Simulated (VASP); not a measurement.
# W(100) over its thickness

How many layers does a slab of W(100) need before surface energy, work function and relaxation settle?

Method: PBE; plane waves and PAW (W), in VASP 6.6.1.

This is a report of a sequence of runs, with most program output left out.

## Step 1: The structure

Symmetry: Im-3m, No. 229, cubic system. Conventional cell: a = 3.160 Å, b = 3.160 Å, c = 3.160 Å, α = 90.00°, β = 90.00°, γ = 90.00°. Nearest to W lie 8 W at 2.74 Å.

Coordinates:

```xyz
1
Lattice="-1.5800 1.5800 1.5800 1.5800 -1.5800 1.5800 1.5800 1.5800 -1.5800" Properties=species:S:1:pos:R:3 pbc="T T T"
W     0.0000    0.0000    0.0000
```

## Step 2: The bulk reference, job relaxation, k-mesh 17×17×17

The bulk crystal is relaxed first, so that the slabs are cut at this functional's lattice.

File INCAR:

```
SYSTEM = W
PREC = Accurate
ENCUT = 420
EDIFF = 1E-06
NELM = 120
ISMEAR = 1
SIGMA = 0.15
LREAL = .FALSE.
ALGO = Normal
GGA = PE
NBANDS = 9
LASPH = .TRUE.
LORBIT = 11
LWAVE = .FALSE.
LCHARG = .FALSE.
KPAR = 4
IBRION = 2
NSW = 30
ISIF = 3
EDIFFG = -0.01
POTIM = 0.4
```

File POSCAR:

```
W
1.0
   -1.5800000000      1.5800000000      1.5800000000
    1.5800000000     -1.5800000000      1.5800000000
    1.5800000000      1.5800000000     -1.5800000000
W
1
Direct
    0.0000000000      0.0000000000      0.0000000000
```

File KPOINTS:

```
Automatic mesh
0
Gamma
17 17 17
0 0 0
```

Potentials, in the order of the species: W (PBE family, release 64).

Command:

```
> mpirun -np 4 vasp_std
```

Wall time 7.2 s (4 MPI ranks of Intel Xeon 6975P-C (Granite Rapids), shared host); peak memory 0.54 GiB; 25 s of CPU time.

The data set W keeps the semicore shell frozen, which is cheaper and a little less accurate. The run keeps the 48 symmetry operations of its start, so it cannot find a distortion of lower symmetry.

Relaxation path:

| step | energy less that of the first step (eV) | largest force (eV/Å) | pressure (GPa) | volume (Å³) |
| --- | --- | --- | --- | --- |
| 1 | 0.0000 | 0.0000 | 3.63 | 15.78 |
| 2 | 0.0115 | 0.0000 | -8.75 | 16.44 |
| 3 | -0.0020 | 0.0000 | -0.02 | 15.96 |

| conventional cell, symmetrised | before | after | change |
| --- | --- | --- | --- |
| a (Å) | 3.160 | 3.172 | +0.4 % |
| b (Å) | 3.160 | 3.172 | +0.4 % |
| c (Å) | 3.160 | 3.172 | +0.4 % |
| volume (Å³/atom) | 15.78 | 15.96 | +1.1 % |

Final coordinates:

```xyz
1
Lattice="-1.5860 1.5860 1.5860 1.5860 -1.5860 1.5860 1.5860 1.5860 -1.5860" Properties=species:S:1:pos:R:3 pbc="T T T"
W     0.0000    0.0000    0.0000
```

Numbers from this step:

```
electronic cycles       : 24
electrons               : 6
free energy (TOTEN)     : -13.02 eV
energy at zero smearing : -13.02 eV
Fermi energy            : 7.774 eV
metallic                : yes
```

The run ended after 3 ionic steps, 0.002 eV below its first step, once forces and stress met EDIFFG = -0.01.

Energy at zero smearing: -13.02021 eV.

## Step 3: The bulk reference, job self-consistent run, k-mesh 21×21×21

File INCAR:

```
SYSTEM = W
PREC = Normal
ENCUT = 320
EDIFF = 1E-06
NELM = 120
ISMEAR = 1
SIGMA = 0.15
LREAL = .FALSE.
ALGO = Fast
GGA = PE
NBANDS = 9
LASPH = .TRUE.
LORBIT = 11
LWAVE = .FALSE.
LCHARG = .FALSE.
KPAR = 4
```

File POSCAR:

```
W
1.0
   -1.5860308191      1.5860308191      1.5860308191
    1.5860308191     -1.5860308191      1.5860308191
    1.5860308191      1.5860308191     -1.5860308191
W
1
Direct
    0.0000000000      0.0000000000      0.0000000000
```

File KPOINTS:

```
Automatic mesh
0
Gamma
21 21 21
0 0 0
```

Command:

```
> mpirun -np 4 vasp_std
```

Elapsed: 3.6 s, on 4 MPI ranks; peak memory 0.45 GiB; 11 s of CPU time.

Numbers from this step:

- electronic cycles: 14
- free energy (TOTEN): -13.01 eV
- energy at zero smearing: -13.01 eV
- Fermi energy: 7.824 eV

Energy at zero smearing: -13.01250 eV.

The run ends at a pressure of -0.90 GPa.

## Step 4: Relaxing the slab, layers 4

System of this step: W(100). The cell holds 4 atoms: 4 W. Cell: a = 3.172 Å, b = 3.172 Å, c = 19.758 Å, α = 90.0°, β = 90.0°, γ = 90.0°. It derives from W. 4 layers of bcc W, cut at this functional's lattice. Vacuum lies along c.

All atoms relax at the fixed cell.

Edit INCAR of step 3 so:

```diff
@@ -10,3 +10,3 @@
 GGA = PE
-NBANDS = 9
+NBANDS = 18
 LASPH = .TRUE.
@@ -16 +16,7 @@
 KPAR = 4
+IBRION = 2
+NSW = 50
+ISIF = 2
+EDIFFG = -0.01
+POTIM = 0.4
+MAXMIX = 40
```

File POSCAR:

```
W
1.0
    3.1720616382      0.0000000000      0.0000000000
    0.0000000000      3.1720616382      0.0000000000
    0.0000000000      0.0000000000     19.7580924573
W
4
Direct
    0.5000000000      0.5000000000      0.3795913000
    0.0000000000      0.0000000000      0.4598637700
    0.5000000000      0.5000000000      0.5401362300
    0.0000000000      0.0000000000      0.6204087000
```

File KPOINTS:

```
Automatic mesh
0
Gamma
10 10 1
0 0 0
```

Command:

```
> mpirun -np 4 vasp_std
```

Wall time 45 s (4 MPI ranks); peak memory 0.7 GiB.

The run keeps the 16 symmetry operations of its start, so it cannot find a distortion of lower symmetry.

The steps of the relaxation:

| step | energy less that of the first step (eV) | largest force (eV/Å) |
| --- | --- | --- |
| 1 | 0.0000 | 2.0787 |
| 2 | -0.4404 | 1.0474 |
| 3 | -0.4964 | 0.6891 |
| 4 | -0.4646 | 1.1607 |
| 5 | -0.5059 | 0.4826 |
| 6 | -0.5060 | 0.4511 |
| 7 | -0.5331 | 0.3185 |
| 8 | -0.5541 | 0.1079 |
| 9 | -0.5543 | 0.0864 |
| 10 | -0.5550 | 0.0158 |
| 11 | -0.5550 | 0.0062 |

The atoms that moved most (Å):

| atom | dx | dy | dz | length |
| --- | --- | --- | --- | --- |
| W4 | 0.000 | 0.000 | -0.178 | 0.178 |
| W1 | 0.000 | 0.000 | 0.178 | 0.178 |
| W3 | 0.000 | 0.000 | 0.085 | 0.085 |
| W2 | 0.000 | 0.000 | -0.085 | 0.085 |

The relaxed structure:

```cif
data_structure
_symmetry_space_group_name_H-M 'P 1'
_symmetry_Int_Tables_number 1
_cell_length_a 3.1721
_cell_length_b 3.1721
_cell_length_c 19.7581
_cell_angle_alpha 90.000
_cell_angle_beta 90.000
_cell_angle_gamma 90.000
_cell_volume 198.81
loop_
_atom_site_label
_atom_site_type_symbol
_atom_site_fract_x
_atom_site_fract_y
_atom_site_fract_z
_atom_site_occupancy
W1 W 0.50000 0.50000 0.38862 1
W2 W 0.00000 0.00000 0.45558 1
W3 W 0.50000 0.50000 0.54442 1
W4 W 0.00000 0.00000 0.61138 1
```

Numbers from this step:

```yaml
electronic_cycles: 114
electrons: 24
free_energy_toten: -47.09 eV
energy_at_zero_smearing: -47.09 eV
fermi_energy: -0.3232 eV
```

The run ended after 11 ionic steps, 0.555 eV below its first step, once the forces on the free atoms met EDIFFG = -0.01.

## Step 5: The vacuum level, layers 4

A static run writes the electrostatic potential without exchange and correlation (LVHAR), which is flat in the vacuum and gives the level to count from. The dipole correction cancels the field that unlike faces would set up across the vacuum.

Edit INCAR of step 4 so:

```diff
@@ -16,7 +16,6 @@
 KPAR = 4
-IBRION = 2
-NSW = 50
-ISIF = 2
-EDIFFG = -0.01
-POTIM = 0.4
-MAXMIX = 40
+IDIPOL = 3
+LDIPOL = .TRUE.
+DIPOL = 0.5 0.5 0.5
+LVHAR = .TRUE.
+LVACPOTAV = .TRUE.
```

File POSCAR:

```
W
1.0
    3.1720616382      0.0000000000      0.0000000000
    0.0000000000      3.1720616382      0.0000000000
    0.0000000000      0.0000000000     19.7580924573
W
4
Direct
    0.5000000000      0.5000000000      0.3886230141
    0.0000000000      0.0000000000      0.4555798509
    0.5000000000      0.5000000000      0.5444201491
    0.0000000000      0.0000000000      0.6113769859
```

KPOINTS is that of step 4.

Command:

```
> mpirun -np 4 vasp_std
```

Elapsed: 9.6 s, on 4 MPI ranks; peak memory 0.61 GiB; 35 s of CPU time.

This step gave:

| Property | Result |
| --- | --- |
| electronic cycles | 24 |
| Fermi energy | -0.3233 eV |
| dipole moment | 0, 0, 0 e·Å |
| vacuum levels | 3.814, 3.814 eV |
| work functions of the upper and lower face | 4.137, 4.137 eV |

Zero at the Fermi level. The planar average of the electrostatic potential by height:

height (Å), planar average of the electrostatic potential (eV) and a bar from the least value:
```
      0.0       4.14 ##############################
      0.5       4.14 ##############################
      1.0       4.14 ##############################
      1.5       4.14 ##############################
      2.0       4.14 ##############################
      2.5       4.14 ##############################
      3.0       4.14 ##############################
      3.5       4.14 ##############################
      4.0       4.13 ##############################
      4.5       4.10 ##############################
      5.0       4.03 ##############################
      5.5       3.81 #############################
      6.0       3.13 ############################
      6.5       1.10 #######################
      7.0      -3.31 #############
      7.5      -7.28 ####
      8.0      -8.89 
      8.5      -9.08 
      9.0      -8.56 #
      9.5      -6.45 ######
     10.0      -5.64 ########
     10.5      -7.60 ###
     11.0      -8.94 
     11.5      -9.07 
     12.0      -8.37 ##
     12.5      -5.61 ########
     13.0      -1.01 ##################
     13.5       2.37 ##########################
     14.0       3.55 #############################
     14.5       3.95 ##############################
     15.0       4.07 ##############################
     15.5       4.12 ##############################
     16.0       4.13 ##############################
     16.5       4.14 ##############################
     17.0       4.14 ##############################
     17.5       4.14 ##############################
     18.0       4.14 ##############################
     18.5       4.14 ##############################
     19.0       4.14 ##############################
     19.5       4.14 ##############################
```

The vacuum level lies 4.14 eV above the Fermi level at the upper face; both faces agree, as the slab has next to no dipole.

The program found no field-free point at its default tolerance, but its printed level agrees with the flat part of the planar average.

## Step 6: Relaxing the slab, layers 5

System of this step: W(100). The cell holds 5 atoms: 5 W. Cell: a = 3.172 Å, b = 3.172 Å, c = 21.344 Å, α = 90.0°, β = 90.0°, γ = 90.0°. It derives from W. 5 layers of bcc W, cut at this functional's lattice. Vacuum lies along c.

File INCAR:

```
SYSTEM = W
PREC = Normal
ENCUT = 320
EDIFF = 1E-06
NELM = 120
ISMEAR = 1
SIGMA = 0.15
LREAL = .FALSE.
ALGO = Fast
GGA = PE
NBANDS = 21
LASPH = .TRUE.
LORBIT = 11
LWAVE = .FALSE.
LCHARG = .FALSE.
KPAR = 4
IBRION = 2
NSW = 50
ISIF = 2
EDIFFG = -0.01
POTIM = 0.4
MAXMIX = 40
```

File POSCAR:

```
W
1.0
    3.1720616382      0.0000000000      0.0000000000
    0.0000000000      3.1720616382      0.0000000000
    0.0000000000      0.0000000000     21.3441232764
W
5
Direct
    0.0000000000      0.0000000000      0.3513847800
    0.5000000000      0.5000000000      0.4256923900
    0.0000000000      0.0000000000      0.5000000000
    0.5000000000      0.5000000000      0.5743076100
    0.0000000000      0.0000000000      0.6486152200
```

KPOINTS is that of step 5.

Command:

```
> mpirun -np 4 vasp_std
```

The job ended after 52 s (4 MPI ranks; peak memory 0.66 GiB).

Step by step:

| step | energy less that of the first step (eV) | largest force (eV/Å) |
| --- | --- | --- |
| 1 | 0.0000 | 1.8157 |
| 2 | -0.2883 | 0.7209 |
| 3 | -0.2996 | 0.4729 |
| 4 | -0.2998 | 0.4165 |
| 5 | -0.3223 | 0.3508 |
| 6 | -0.3473 | 0.1586 |
| 7 | -0.3480 | 0.1104 |
| 8 | -0.3484 | 0.0842 |
| 9 | -0.3487 | 0.0077 |

The atoms that moved most (Å):

| atom | dx | dy | dz | length |
| --- | --- | --- | --- | --- |
| W5 | 0.000 | 0.000 | -0.154 | 0.154 |
| W1 | 0.000 | 0.000 | 0.154 | 0.154 |
| W4 | 0.000 | 0.000 | 0.025 | 0.025 |
| W2 | 0.000 | 0.000 | -0.025 | 0.025 |

The relaxed structure:

```xyz
5
Lattice="3.1721 0.0000 0.0000 0.0000 3.1721 0.0000 0.0000 0.0000 21.3441" Properties=species:S:1:pos:R:3
W     0.0000    0.0000    7.6537
W     1.5860    1.5860    9.0609
W     0.0000    0.0000   10.6721
W     1.5860    1.5860   12.2833
W     0.0000    0.0000   13.6905
```

The run ended after 9 ionic steps, 0.349 eV below its first step, once the forces on the free atoms met EDIFFG = -0.01.

## Step 7: The vacuum level, layers 5

Edit INCAR of step 6 so:

```diff
@@ -16,7 +16,6 @@
 KPAR = 4
-IBRION = 2
-NSW = 50
-ISIF = 2
-EDIFFG = -0.01
-POTIM = 0.4
-MAXMIX = 40
+IDIPOL = 3
+LDIPOL = .TRUE.
+DIPOL = 0.5 0.5 0.5
+LVHAR = .TRUE.
+LVACPOTAV = .TRUE.
```

File POSCAR:

```
W
1.0
    3.1720616382      0.0000000000      0.0000000000
    0.0000000000      3.1720616382      0.0000000000
    0.0000000000      0.0000000000     21.3441232764
W
5
Direct
    0.0000000000      0.0000000000      0.3585838409
    0.5000000000      0.5000000000      0.4245128647
    0.0000000000      0.0000000000      0.5000000000
    0.5000000000      0.5000000000      0.5754871353
    0.0000000000      0.0000000000      0.6414161591
```

KPOINTS is that of step 6.

Command:

```
> mpirun -np 4 vasp_std
```

Run time: 12 s. Hardware: 4 MPI ranks; peak memory 0.64 GiB.

The vacuum level lies 4.14 eV above the Fermi level at the upper face; both faces agree, as the slab has next to no dipole.

The program found no field-free point at its default tolerance, but its printed level agrees with the flat part of the planar average.

## Step 8: Surface relaxation, layers 6

System of this step: W(100). The cell holds 6 atoms: 6 W. Cell: a = 3.172 Å, b = 3.172 Å, c = 22.930 Å, α = 90.0°, β = 90.0°, γ = 90.0°. It derives from W. 6 layers of bcc W, cut at this functional's lattice. Vacuum lies along c.

File INCAR:

```
SYSTEM = W
PREC = Normal
ENCUT = 320
EDIFF = 1E-06
NELM = 120
ISMEAR = 1
SIGMA = 0.15
LREAL = .FALSE.
ALGO = Fast
GGA = PE
NBANDS = 24
LASPH = .TRUE.
LORBIT = 11
LWAVE = .FALSE.
LCHARG = .FALSE.
KPAR = 4
IBRION = 2
NSW = 50
ISIF = 2
EDIFFG = -0.01
POTIM = 0.4
MAXMIX = 40
```

File POSCAR:

```
W
1.0
    3.1720616382      0.0000000000      0.0000000000
    0.0000000000      3.1720616382      0.0000000000
    0.0000000000      0.0000000000     22.9301540955
W
6
Direct
    0.5000000000      0.5000000000      0.3270802300
    0.0000000000      0.0000000000      0.3962481400
    0.5000000000      0.5000000000      0.4654160500
    0.0000000000      0.0000000000      0.5345839500
    0.5000000000      0.5000000000      0.6037518600
    0.0000000000      0.0000000000      0.6729197700
```

KPOINTS is that of step 7.

Command:

```
> mpirun -np 4 vasp_std
```

Elapsed: 74 s, on 4 MPI ranks; peak memory 0.72 GiB; 4.6 min of CPU time.

Step by step:

| step | energy less that of the first step (eV) | largest force (eV/Å) |
| --- | --- | --- |
| 1 | 0.0000 | 1.8796 |
| 2 | -0.3372 | 0.7045 |
| 3 | -0.3560 | 0.2950 |
| 4 | -0.3560 | 0.3286 |
| 5 | -0.3730 | 0.2857 |
| 6 | -0.3897 | 0.2423 |
| 7 | -0.3981 | 0.0712 |
| 8 | -0.3992 | 0.0439 |
| 9 | -0.3992 | 0.0491 |
| 10 | -0.3994 | 0.0138 |
| 11 | -0.3994 | 0.0141 |
| 12 | -0.3994 | 0.0153 |
| 13 | -0.3995 | 0.0086 |

The atoms that moved most (Å):

| atom | dx | dy | dz | length |
| --- | --- | --- | --- | --- |
| W6 | 0.000 | 0.000 | -0.163 | 0.163 |
| W1 | 0.000 | 0.000 | 0.163 | 0.163 |
| W2 | 0.000 | 0.000 | -0.033 | 0.033 |
| W5 | 0.000 | 0.000 | 0.033 | 0.033 |
| W3 | 0.000 | 0.000 | 0.030 | 0.030 |
| W4 | 0.000 | 0.000 | -0.030 | 0.030 |

Final coordinates:

```xyz
6
Lattice="3.1721 0.0000 0.0000 0.0000 3.1721 0.0000 0.0000 0.0000 22.9302" Properties=species:S:1:pos:R:3
W     1.5860    1.5860    7.6625
W     0.0000    0.0000    9.0526
W     1.5860    1.5860   10.7018
W     0.0000    0.0000   12.2284
W     1.5860    1.5860   13.8776
W     0.0000    0.0000   15.2676
```

The run ended after 13 ionic steps, 0.399 eV below its first step, once the forces on the free atoms met EDIFFG = -0.01.

## Step 9: The vacuum level, layers 6

Edit INCAR of step 8 so:

```diff
@@ -16,7 +16,6 @@
 KPAR = 4
-IBRION = 2
-NSW = 50
-ISIF = 2
-EDIFFG = -0.01
-POTIM = 0.4
-MAXMIX = 40
+IDIPOL = 3
+LDIPOL = .TRUE.
+DIPOL = 0.5 0.5 0.5
+LVHAR = .TRUE.
+LVACPOTAV = .TRUE.
```

File POSCAR:

```
W
1.0
    3.1720616382      0.0000000000      0.0000000000
    0.0000000000      3.1720616382      0.0000000000
    0.0000000000      0.0000000000     22.9301540955
W
6
Direct
    0.5000000000      0.5000000000      0.3341672901
    0.0000000000      0.0000000000      0.3947880237
    0.5000000000      0.5000000000      0.4667111747
    0.0000000000      0.0000000000      0.5332888253
    0.5000000000      0.5000000000      0.6052119763
    0.0000000000      0.0000000000      0.6658327099
```

KPOINTS is that of step 8.

Command:

```
> mpirun -np 4 vasp_std
```

Elapsed: 16 s, on 4 MPI ranks; peak memory 0.68 GiB.

The planar average of the electrostatic potential oscillates, so the rows of the table below give means over windows of 1 Å about each position, cut where the curve ends. Its maxima inside the range that stand out by 2 % of the span (Å: eV): 9.9: -6.44, 11.5: -7.37, 13.1: -6.44. Its minima: 8.9: -8.61, 10.8: -8.18, 12.2: -8.18, 14.0: -8.61.

Zero at the Fermi level. Table of planar average of the electrostatic potential by height; means over each step:

height (Å), planar average of the electrostatic potential (eV) and a bar from the least value:
```
        0       4.21 ##############################
        1       4.21 ##############################
        2       4.21 ##############################
        3       4.21 ##############################
        4       4.20 ##############################
        5       4.07 ##############################
        6       2.91 ###########################
        7      -3.34 ############
        8      -8.27 
        9      -8.26 
       10      -6.86 ####
       11      -7.80 #
       12      -7.83 #
       13      -6.82 ####
       14      -8.35 
       15      -8.17 
       16      -2.76 #############
       17       3.10 ###########################
       18       4.09 ##############################
       19       4.20 ##############################
       20       4.21 ##############################
       21       4.21 ##############################
       22       4.21 ##############################
```

The vacuum level lies 4.21 eV above the Fermi level at the upper face; both faces agree, as the slab has next to no dipole.

The program found no field-free point at its default tolerance, but its printed level agrees with the flat part of the planar average.

## Step 10: Relaxing the slab, layers 7

System of this step: W(100). The cell holds 7 atoms: 7 W. Cell: a = 3.172 Å, b = 3.172 Å, c = 24.516 Å, α = 90.0°, β = 90.0°, γ = 90.0°. It derives from W. 7 layers of bcc W, cut at this functional's lattice. Vacuum lies along c.

File INCAR:

```
SYSTEM = W
PREC = Normal
ENCUT = 320
EDIFF = 1E-06
NELM = 120
ISMEAR = 1
SIGMA = 0.15
LREAL = .FALSE.
ALGO = Fast
GGA = PE
NBANDS = 28
LASPH = .TRUE.
LORBIT = 11
LWAVE = .FALSE.
LCHARG = .FALSE.
KPAR = 4
IBRION = 2
NSW = 50
ISIF = 2
EDIFFG = -0.01
POTIM = 0.4
MAXMIX = 40
```

File POSCAR:

```
W
1.0
    3.1720616382      0.0000000000      0.0000000000
    0.0000000000      3.1720616382      0.0000000000
    0.0000000000      0.0000000000     24.5161849146
W
7
Direct
    0.0000000000      0.0000000000      0.3059203600
    0.5000000000      0.5000000000      0.3706135700
    0.0000000000      0.0000000000      0.4353067900
    0.5000000000      0.5000000000      0.5000000000
    0.0000000000      0.0000000000      0.5646932100
    0.5000000000      0.5000000000      0.6293864300
    0.0000000000      0.0000000000      0.6940796400
```

KPOINTS is that of step 9.

Command:

```
> mpirun -np 4 vasp_std
```

Wall time 82 s (4 MPI ranks); peak memory 0.77 GiB; 5.1 min of CPU time.

Step by step:

| step | energy less that of the first step (eV) | largest force (eV/Å) |
| --- | --- | --- |
| 1 | 0.0000 | 1.8265 |
| 2 | -0.3159 | 0.7417 |
| 3 | -0.3359 | 0.3482 |
| 4 | -0.3361 | 0.3341 |
| 5 | -0.3517 | 0.2665 |
| 6 | -0.3585 | 0.3212 |
| 7 | -0.3702 | 0.2222 |
| 8 | -0.3784 | 0.1132 |
| 9 | -0.3792 | 0.0815 |
| 10 | -0.3795 | 0.0250 |
| 11 | -0.3796 | 0.0128 |
| 12 | -0.3796 | 0.0132 |
| 13 | -0.3796 | 0.0081 |

The atoms that moved most (Å):

| atom | dx | dy | dz | length |
| --- | --- | --- | --- | --- |
| W1 | 0.000 | 0.000 | 0.169 | 0.169 |
| W7 | 0.000 | 0.000 | -0.169 | 0.169 |
| W2 | 0.000 | 0.000 | -0.021 | 0.021 |
| W6 | 0.000 | 0.000 | 0.021 | 0.021 |
| W3 | 0.000 | 0.000 | 0.016 | 0.016 |
| W5 | 0.000 | 0.000 | -0.016 | 0.016 |

Final coordinates:

```
W
1.0
     3.17206    0.00000    0.00000
     0.00000    3.17206    0.00000
     0.00000    0.00000   24.51618
W
7
Cartesian
  0.0000 0.0000 7.6685
  1.5860 1.5860 9.0649
  0.0000 0.0000 10.6877
  1.5860 1.5860 12.2581
  0.0000 0.0000 13.8284
  1.5860 1.5860 15.4512
  0.0000 0.0000 16.8477
```

The run ended after 13 ionic steps, 0.380 eV below its first step, once the forces on the free atoms met EDIFFG = -0.01.

(Part 1 of 3 ends here.)

[Lines on the potential files, build, host, timing and source positions are cut from VASP's logs without a mark.]

[Logs are printed without paths, hosts, clocks, repeated set-up lines and the standing remarks that a program may print on its own settings, such as how far it seeks lower states.]

[Hosts, paths, dates, database ids (printed as entryN), source tags and the programs' standing remarks are cut or masked in the printed files.]

[Runs that stopped without an error message from VASP are left out.]

[In band tables of VASP the shares of atoms and orbitals are scaled to a sum of 1 inside the atoms' spheres.]
